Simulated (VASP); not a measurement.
Computed with PBE GGA with D3 dispersion (zero damping), VASP's PBE PAW potentials (set 64) (plane waves; VASP).

VASP ran on this input.

**INCAR**
```
SYSTEM=YN
PREC=Accurate; ENCUT=520; LREAL=.False.
LASPH=.True.
EDIFF=1E-7; NELM=100; ALGO=Normal
LMAXMIX=4
ISMEAR=0; SIGMA=0.05
GGA=PE; IVDW=11
ISIF=2
LWAVE=.False.; LCHARG=.False.
```

KPOINTS:
```
K-points
0
Gamma
 9 9 9
```

POSCAR:
```
YN
1.0
  0.0000000000   2.4105082178   2.4105082178
  2.4105082178   0.0000000000   2.4105082178
  2.4105082178   2.4105082178   0.0000000000
Y N
1 1
Cart
  0.0000000000   0.0000000000   0.0000000000
  2.4105082178   2.4105082178   2.4105082178
```

POTCAR, in this order: Y_sv N (PBE.64 set). Program: vasp_std.

Q: Estimate the energy per atom (σ→0), dispersion energy, pressure.

A: 
- energy per atom (σ→0) = -9.344 eV/atom
- dispersion energy = -11.54 kcal/mol
- pressure = 5.37 GPa

OSZICAR:
```
...
DAV:  10    -0.181869233543E+02   -0.11899E-03   -0.74120E-04  1040   0.273E-01    0.621E-01
DAV:  11    -0.181870986338E+02   -0.17528E-03   -0.83905E-04   932   0.327E-01    0.967E-02
DAV:  12    -0.181870905436E+02    0.80902E-05   -0.84089E-05  1000   0.851E-02    0.117E-01
DAV:  13    -0.181870899990E+02    0.54462E-06   -0.35365E-06  1124   0.184E-02    0.336E-02
DAV:  14    -0.181870897226E+02    0.27634E-06   -0.52353E-07  1036   0.702E-03    0.131E-02
DAV:  15    -0.181870894429E+02    0.27976E-06   -0.30697E-07   940   0.569E-03    0.702E-04
DAV:  16    -0.181870894158E+02    0.27087E-07   -0.60553E-09   464   0.831E-04
   1 F= -.18687321E+02 E0= -.18687313E+02  d E =-.164126E-04
```

The compound is YN in the rock salt structure. This cell is one point of a volume scan, at 0.97 of the reference volume.
